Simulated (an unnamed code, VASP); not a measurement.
# AlN: VASP beside the unnamed code, part 2 of 3

One calculation is typed for both programs; each brings its own data sets. How far apart do they land? The cell is taken from a series of runs on this material, whose earlier steps may have relaxed, scaled, displaced or heated it; both programs get it as it stands.

VASP 6.6.1 and the unnamed code.

So far: The structure; the unnamed code: zone-centre phonons, LDA.

## 3. VASP: zone-centre phonons, LDA

Level of this step: LDA; plane waves and PAW (N, Al) (VASP).

The same cell, functional (in two slightly different forms) and mesh now go to VASP, with its own data sets.

Lines of VASP's logs that name or quote its potential files are left out.

INCAR reads:

```
SYSTEM = AlN
PREC = Accurate
ENCUT = 600
EDIFF = 1E-08
NELM = 120
ISMEAR = 0
SIGMA = 0.01
LREAL = .FALSE.
ALGO = Normal
GGA = CA
NBANDS = 24
LORBIT = 11
LWAVE = .FALSE.
LCHARG = .FALSE.
ISIF = 2
IBRION = 8
LEPSILON = .TRUE.
LASPH = .TRUE.
GGA_COMPAT = .FALSE.
EFERMI = MIDGAP
KPAR = 2
```

POSCAR reads:

```
AlN
1.0
    3.0886275229      0.0000000000      0.0000000000
    0.0000000000      5.3496406940      0.0000000000
    0.0000000000      0.0000000000      4.9431470496
N Al
4 4
Direct
    0.0000000000      0.3333319251      0.3799905054
    0.5000000000      0.8333319251      0.3799905054
    0.5000000000      0.1666680749      0.8799905054
    0.0000000000      0.6666680749      0.8799905054
    0.0000000000      0.3333340189      0.9980094946
    0.5000000000      0.8333340189      0.9980094946
    0.5000000000      0.1666659811      0.4980094946
    0.0000000000      0.6666659811      0.4980094946
```

KPOINTS reads:

```
Automatic mesh
0
Gamma
8 5 5
0 0 0
```

The projector-augmented-wave data sets are N and Al (LDA family, release 64).

Run with:

```sh
> mpirun -np 2 vasp_std
```

Output:

```text
[banner, memory and clock lines left out]
running    2 mpi-ranks, on    1 nodes
 distrk:  each k-point on    1 cores,    2 groups
 distr:  one band on    1 cores,    1 groups

 POSCAR found type information on POSCAR N Al
 POSCAR found :  2 types and       8 ions
 LDA part: xc-table for (Slater(with rela. corr.)+CA(PZ))
 , standard interpolation
 POSCAR, INCAR and KPOINTS ok, starting setup
 FFT: planning ... GRIDC
 FFT: planning ... GRID_SOFT
 FFT: planning ... GRID
 WAVECAR not read
 entering main loop
       N       E                     dE             d eps       ncg     rms          rms(c)
DAV:   1     0.119862984577E+03    0.11986E+03   -0.16236E+04  2160   0.135E+03
DAV:   2    -0.663573420248E+02   -0.18622E+03   -0.17451E+03  2960   0.241E+02
DAV:   3    -0.759001696164E+02   -0.95428E+01   -0.94946E+01  2880   0.573E+01
DAV:   4    -0.759763910802E+02   -0.76221E-01   -0.76198E-01  2608   0.606E+00
DAV:   5    -0.759773493748E+02   -0.95829E-03   -0.95825E-03  2832   0.659E-01    0.175E+01
DAV:   6    -0.659155697998E+02    0.10062E+02   -0.36276E+01  2616   0.322E+01    0.626E+00
DAV:   7    -0.658008168219E+02    0.11475E+00   -0.12700E+00  2648   0.593E+00    0.392E+00
DAV:   8    -0.656931349722E+02    0.10768E+00   -0.15877E-01  2456   0.283E+00    0.532E-01
DAV:   9    -0.656842571401E+02    0.88778E-02   -0.24833E-02  2752   0.813E-01    0.288E-01
DAV:  10    -0.656845444021E+02   -0.28726E-03   -0.14820E-03  2672   0.213E-01    0.143E-01
DAV:  11    -0.656844567901E+02    0.87612E-04   -0.22498E-04  2576   0.918E-02    0.267E-02
DAV:  12    -0.656844565633E+02    0.22680E-06   -0.27765E-06  2800   0.101E-02    0.858E-03
DAV:  13    -0.656844561075E+02    0.45588E-06   -0.24972E-06  2640   0.869E-03    0.797E-04
DAV:  14    -0.656844561151E+02   -0.76905E-08   -0.54539E-08  2640   0.142E-03
   1 F= -.65684456E+02 E0= -.65684456E+02  d E =0.000000E+00
 Linear response reoptimize wavefunctions to high precision
DAV:   1    -0.656844561110E+02    0.41323E-08   -0.12296E-08  2544   0.648E-04
DAV:   2    -0.656844561110E+02    0.29331E-10   -0.14012E-10  1456   0.790E-05
 Linear response G [H, r] |phi>, progress :
  Direction:   1
       N       E                     dE             d eps       ncg     rms
RMM:   1    -0.132961098168E+03   -0.13296E+03    0.70928E+01  4877   0.804E+01
RMM:   2    -0.116306876419E+03    0.16654E+02   -0.68807E+00  3604   0.157E+01
RMM:   3    -0.116376898925E+03   -0.70023E-01   -0.43389E-02  3835   0.161E+00
RMM:   4    -0.116380937283E+03   -0.40384E-02    0.45296E-03  3993   0.230E-01
RMM:   5    -0.116381485861E+03   -0.54858E-03    0.83536E-04  4019   0.377E-02
RMM:   6    -0.116381562715E+03   -0.76855E-04    0.13023E-04  4100   0.670E-03
RMM:   7    -0.116381573869E+03   -0.11154E-04    0.22484E-05  4122   0.131E-03
RMM:   8    -0.116381575782E+03   -0.19128E-05    0.62128E-06  3652   0.346E-04
RMM:   9    -0.116381575938E+03   -0.15633E-06    0.37999E-07  2817   0.176E-04
RMM:  10    -0.116381575984E+03   -0.46310E-07   -0.86809E-07  2429   0.150E-04
RMM:  11    -0.116381575986E+03   -0.16087E-08   -0.49030E-07  2357   0.147E-04
RMM:  12    -0.116381575988E+03   -0.15401E-08   -0.22961E-06  2353   0.147E-04
RMM:  13    -0.116381575985E+03    0.28598E-08   -0.10249E-06  2280   0.147E-04
 Linear response G [H, r] |phi>, progress :
  Direction:   2
       N       E                     dE             d eps       ncg     rms
RMM:   1    -0.129407813710E+03   -0.12941E+03    0.99984E+01  4949   0.805E+01
RMM:   2    -0.116298258925E+03    0.13110E+02   -0.68265E+00  3611   0.157E+01
RMM:   3    -0.116365157424E+03   -0.66898E-01   -0.53959E-02  3862   0.159E+00
RMM:   4    -0.116368140741E+03   -0.29833E-02    0.15495E-03  4014   0.229E-01
RMM:   5    -0.116368423383E+03   -0.28264E-03    0.51364E-04  4019   0.373E-02
RMM:   6    -0.116368472476E+03   -0.49093E-04    0.83543E-05  4128   0.665E-03
RMM:   7    -0.116368479407E+03   -0.69305E-05    0.19984E-05  4114   0.130E-03
RMM:   8    -0.116368480841E+03   -0.14338E-05   -0.11538E-05  3640   0.352E-04
RMM:   9    -0.116368481142E+03   -0.30114E-06   -0.47610E-05  2786   0.189E-04
RMM:  10    -0.116368481261E+03   -0.11927E-06   -0.45442E-05  2382   0.164E-04
RMM:  11    -0.116368481191E+03    0.70494E-07   -0.35687E-05  2322   0.162E-04
RMM:  12    -0.116368481264E+03   -0.73467E-07   -0.32359E-05  2324   0.162E-04
RMM:  13    -0.116368481202E+03    0.62192E-07   -0.34603E-05  2266   0.162E-04
 Linear response G [H, r] |phi>, progress :
  Direction:   3
       N       E                     dE             d eps       ncg     rms
RMM:   1    -0.133555468430E+03   -0.13356E+03    0.57025E+01  4925   0.805E+01
RMM:   2    -0.116264398977E+03    0.17291E+02   -0.68245E+00  3636   0.157E+01
RMM:   3    -0.116323018715E+03   -0.58620E-01   -0.77280E-02  3831   0.158E+00
RMM:   4    -0.116324157228E+03   -0.11385E-02   -0.20956E-03  3950   0.225E-01
RMM:   5    -0.116324141884E+03    0.15345E-04   -0.15510E-04  3973   0.362E-02
[...]
RMM:  10    -0.820137705378E+00    0.45251E-06   -0.16225E-09  2788   0.339E-05    0.575E-06
 change of polarisation eV/A/(eV/A) component  2 :    -0.182     1.533     0.000
 dielectric tensor                  component  2 :    -0.402     4.396     0.000
 Linear response to external field, progress :
  Direction:   3
[...]
RMM:   5    -0.247228763301E+00   -0.35738E-04   -0.25315E-05  5423   0.246E-02    0.744E-03
RMM:   6    -0.247301514249E+00   -0.72751E-04   -0.18459E-06  5680   0.621E-03    0.208E-03
RMM:   7    -0.247303994313E+00   -0.24801E-05   -0.76060E-08  5653   0.196E-03    0.552E-04
RMM:   8    -0.247300472193E+00    0.35221E-05   -0.31927E-08  5585   0.558E-04    0.255E-04
RMM:   9    -0.247301178984E+00   -0.70679E-06   -0.21737E-08  5791   0.157E-04    0.336E-05
RMM:  10    -0.247300756325E+00    0.42266E-06    0.20009E-09  5689   0.610E-05    0.127E-05
RMM:  11    -0.247300812395E+00   -0.56070E-07   -0.89733E-09  5809   0.140E-05    0.402E-06
RMM:  12    -0.247300808674E+00    0.37210E-08   -0.27456E-10  5483   0.500E-06    0.145E-06
 first order change of Fermi-energy   0.24445E-05
 force on displaced ion       1 direction 2 :   0.000 -21.820   0.047
 Born effective charge ion    1 direction 2 :   0.000  -2.509   0.000
 Linear response progress:
  Degree of freedom:   3/  6
       N       E                     dE             d eps       ncg     rms          rms(c)
RMM:   1    -0.246396088897E+00   -0.24640E+00    0.20595E-01  6030   0.269E+00
RMM:   2    -0.244383048914E+00    0.20130E-02   -0.49410E-03  5082   0.371E-01    0.189E-01
RMM:   3    -0.244590115687E+00   -0.20707E-03   -0.23235E-03  5134   0.211E-01    0.864E-02
RMM:   4    -0.245919539666E+00   -0.13294E-02   -0.14443E-03  5474   0.153E-01    0.201E-02
RMM:   5    -0.245959830627E+00   -0.40291E-04   -0.40564E-05  5428   0.282E-02    0.589E-03
RMM:   6    -0.246038475475E+00   -0.78645E-04   -0.30508E-06  5684   0.745E-03    0.241E-03
RMM:   7    -0.246025183677E+00    0.13292E-04   -0.28744E-07  5371   0.258E-03    0.622E-04
RMM:   8    -0.246031601517E+00   -0.64178E-05   -0.55946E-08  5719   0.917E-04    0.206E-04
RMM:   9    -0.246031062034E+00    0.53948E-06    0.29865E-10  5694   0.200E-04    0.311E-05
RMM:  10    -0.246030996197E+00    0.65837E-07   -0.10134E-08  5777   0.455E-05    0.157E-05
RMM:  11    -0.246030978939E+00    0.17258E-07   -0.25890E-08  5786   0.121E-05    0.401E-06
RMM:  12    -0.246030996998E+00   -0.18059E-07   -0.82251E-10  5470   0.507E-06    0.141E-06
RMM:  13    -0.246030996256E+00    0.74177E-09   -0.22126E-09  4196   0.266E-06    0.266E-07
 first order change of Fermi-energy   0.43129E+00
 force on displaced ion       1 direction 3 :   0.000   0.048 -20.327
 Born effective charge ion    1 direction 3 :   0.000   0.000  -2.672
 Linear response progress:
  Degree of freedom:   4/  6
       N       E                     dE             d eps       ncg     rms          rms(c)
RMM:   1    -0.691634725941E-02   -0.69163E-02    0.11497E-02 11015   0.712E-01
RMM:   2    -0.648987604217E-02    0.42647E-03   -0.46530E-04  8011   0.128E-01    0.926E-02
RMM:   3    -0.636358651381E-02    0.12629E-03   -0.13478E-04  8226   0.544E-02    0.497E-02
RMM:   4    -0.637234912794E-02   -0.87626E-05   -0.10795E-04  7941   0.498E-02    0.847E-03
RMM:   5    -0.636441287956E-02    0.79362E-05   -0.23683E-06  8483   0.814E-03    0.121E-03
RMM:   6    -0.636440487520E-02    0.80044E-08   -0.13240E-07  8651   0.106E-03    0.472E-04
RMM:   7    -0.636310945965E-02    0.12954E-05   -0.65915E-08  8714   0.471E-04    0.410E-05
RMM:   8    -0.636317959302E-02   -0.70133E-07   -0.86229E-10  8826   0.703E-05    0.219E-05
RMM:   9    -0.636316637275E-02    0.13220E-07    0.22107E-09  8954   0.186E-05    0.409E-06
RMM:  10    -0.636316193647E-02    0.44363E-08    0.50710E-09  8121   0.399E-06    0.113E-06
 first order change of Fermi-energy   0.12473E-04
 force on displaced ion       5 direction 1 : -17.327  -0.000  -0.000
 Born effective charge ion    5 direction 1 :   2.509  -0.000  -0.000
 Linear response progress:
  Degree of freedom:   5/  6
       N       E                     dE             d eps       ncg     rms          rms(c)
RMM:   1    -0.216110514438E-01   -0.21611E-01   -0.33387E-02  9236   0.107E+00
RMM:   2    -0.103289674276E-01    0.11282E-01   -0.15096E-03  5111   0.338E-01    0.120E-01
RMM:   3    -0.101099322458E-01    0.21904E-03   -0.50652E-04  5214   0.127E-01    0.530E-02
RMM:   4    -0.100483654626E-01    0.61567E-04   -0.21091E-06  5590   0.334E-02    0.269E-02
RMM:   5    -0.100402088028E-01    0.81567E-05   -0.40617E-05  5601   0.252E-02    0.586E-03
RMM:   6    -0.100368912253E-01    0.33176E-05   -0.15565E-05  5537   0.735E-03    0.159E-03
RMM:   7    -0.100347888315E-01    0.21024E-05   -0.44474E-07  5663   0.168E-03    0.524E-04
RMM:   8    -0.100349844112E-01   -0.19558E-06   -0.38156E-07  5609   0.448E-04    0.985E-05
RMM:   9    -0.100349860600E-01   -0.16488E-08    0.28109E-07  5760   0.121E-04    0.273E-05
RMM:  10    -0.100350009065E-01   -0.14847E-07    0.15817E-07  5748   0.305E-05    0.119E-05
RMM:  11    -0.100350184584E-01   -0.17552E-07   -0.38266E-09  5762   0.182E-05    0.472E-06
RMM:  12    -0.100350162211E-01    0.22374E-08    0.12564E-08  5575   0.559E-06    0.900E-07
 first order change of Fermi-energy   0.14435E-04
 force on displaced ion       5 direction 2 :   0.000 -23.522  -0.509
 Born effective charge ion    5 direction 2 :   0.000   2.509  -0.000
 Linear response progress:
  Degree of freedom:   6/  6
       N       E                     dE             d eps       ncg     rms          rms(c)
RMM:   1    -0.178202563691E-01   -0.17820E-01   -0.11229E-02  9101   0.102E+00
RMM:   2    -0.101573567744E-01    0.76629E-02   -0.31416E-03  5120   0.306E-01    0.115E-01
RMM:   3    -0.977246665274E-02    0.38489E-03   -0.67150E-04  5257   0.125E-01    0.509E-02
RMM:   4    -0.972008416527E-02    0.52382E-04   -0.13849E-04  5532   0.330E-02    0.256E-02
RMM:   5    -0.970259416928E-02    0.17490E-04   -0.89985E-05  5562   0.236E-02    0.568E-03
RMM:   6    -0.969104195002E-02    0.11552E-04   -0.47098E-07  5548   0.719E-03    0.160E-03
RMM:   7    -0.968987623856E-02    0.11657E-05   -0.50059E-07  5637   0.152E-03    0.599E-04
RMM:   8    -0.968982429279E-02    0.51946E-07   -0.59771E-07  5678   0.518E-04    0.130E-04
RMM:   9    -0.968988659008E-02   -0.62297E-07    0.23673E-07  5715   0.219E-04    0.733E-05
RMM:  10    -0.968990957544E-02   -0.22985E-07    0.90350E-09  5752   0.878E-05    0.132E-05
RMM:  11    -0.968991191507E-02   -0.23396E-08    0.33661E-08  5790   0.228E-05    0.578E-06
 first order change of Fermi-energy  -0.43134E+00
 force on displaced ion       5 direction 3 :   0.000  -0.507 -20.107
 Born effective charge ion    5 direction 3 :   0.000  -0.000   2.672
 Born effective charges drift removed
 Linear response finished
```

(Part 2 of 3 ends here.)

[Lines on the potential files, build, host, timing and source positions are cut from VASP's logs without a mark.]

[Logs are printed without paths, hosts, clocks, repeated set-up lines and the standing remarks that a program may print on its own settings, such as how far it seeks lower states.]

[Hosts, paths, dates, database ids (printed as entryN), source tags and the programs' standing remarks are cut or masked in the printed files.]

[VASP runs that did not converge can be left out without a line of their own.]
